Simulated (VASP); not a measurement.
Here is a VASP 6.6.1 calculation.

INCAR

```
ALGO = Normal ; EDIFF = 1E-6
ENCUT = 520 ; GGA = PE
ISIF = 2 ; ISMEAR = -1
LASPH = T ; LCHARG = F
LREAL = F ; LWAVE = F
NBANDS = 51 ; NELM = 60
PREC = Accurate ; SIGMA = 0.1
```

File KPOINTS:

```
k-points
0
Gamma
  3 3 2
```

File POSCAR:

```
K4Li2B2O5
1.0
    4.3226850000      2.9174150000     -0.0296570000
    4.4106070000     -3.0440870000      0.0132900000
    1.6088180000      0.0275520000     -7.2598830000
O K B Li
5 4 2 2
Direct
    0.9745607488      0.5223285218      0.8775884126
    0.4443619344      0.1126725420      0.0634018449
    0.3748443047      0.5326117755      0.1885955535
    0.5892445572      0.1035810960      0.3621863282
    0.9407832053      0.3294792006      0.6288587531
   -0.0320411235      1.0170613634      0.0419399306
    0.4758289863      0.0762575449      0.7049934279
    0.8555925671      0.5277269225      0.3125753104
    0.1755844862      0.8600767243      0.4983871104
    0.4605889256      0.2474649499      0.2138790836
    0.8069397827      0.4779478702      0.7695148137
    0.5422816068      0.7706791769      0.0236269483
    0.3402637132      0.4518428858      0.9092114558
```

Potentials or basis: VASP PAW PBE potentials, release 64 (O, K_sv, B, Li_sv).

Launch:

```bash
$ cat potpaw_PBE.64/O/POTCAR potpaw_PBE.64/K_sv/POTCAR potpaw_PBE.64/B/POTCAR potpaw_PBE.64/Li_sv/POTCAR > POTCAR
$ mpirun -np 1 vasp_std > vasp.out
```

What does it give for the band gap on the k mesh?

2.08 eV, indirect (least direct gap 2.33 eV).

What does it give for the largest force?

1.681 eV/Å.

Forces on the atoms (eV/Å):
```
O    0.471 -0.982 -0.740
O    0.673 -0.626 -1.408
O   -0.489  0.041  0.274
O   -0.299  0.486  0.461
O   -0.701  0.614  0.296
K    0.288  0.455  0.356
K    0.793 -0.326  0.635
K   -0.372 -0.221 -0.056
K   -0.456  0.151  0.065
B    0.323 -0.119  0.750
B    0.319 -0.450  0.040
Li  -0.751  1.217 -0.027
Li   0.201 -0.240 -0.646
```

Caveat: the k mesh is coarse (spacing up to 0.44 Å⁻¹), so the values aren't converged. As with any semilocal functional, this PBE gap is likely too small.

Timing: the PBE single point behind this (13 atoms in its input) took 1.8 min of wall time on one MPI rank of Intel Xeon Platinum 8375C (Ice Lake). The host was shared, so the time is rough.
